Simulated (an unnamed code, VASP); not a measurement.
# SiGeH2: VASP beside the unnamed code

```
Si Ge H
1.0
     3.94848    0.00000    0.00000
    -1.97424    3.41948    0.00000
     0.00000    0.00000   32.00000
Si Ge H
1 1 2
Direct
  0.33333 0.66667 0.51110
  0.66667 0.33333 0.48825
  0.33333 0.66667 0.55798
  0.66667 0.33333 0.43986
```

The cell was built by a generator and needn't be a form met in nature.

Alike in both runs: functional PBE; dispersion D3(BJ); k mesh 9 × 9 × 1; occupations gaussian, width 0.02 eV; no spin polarisation.

The unnamed code relaxed the structure, and its values are those at the end. VASP's run is a single point on that final structure, the one shown.

|  | VASP | unnamed code |
| --- | --- | --- |
| version | VASP 6.6.1 | unnamed code |
| potentials or method | VASP PAW PBE potentials, release 64 (Si, Ge_d, H) | scalar-relativistic, plane waves, PAW |
| plane-wave cutoff (eV) | 520 | 420 |
| valence electrons in the cell | 20 | 20 |

|  | VASP | unnamed code | unnamed code less VASP |
| --- | --- | --- | --- |
| gap on the k mesh at the Fermi level (eV) | 1.89 | 1.89 | -0.005 |
| least direct gap on the mesh (eV) | 1.89 | 1.89 | -0.005 |
| rms of the force components (eV/Å) | 0.011 | 0.002 | -0.0089 |

As with any semilocal functional, this PBE gap is likely too small.
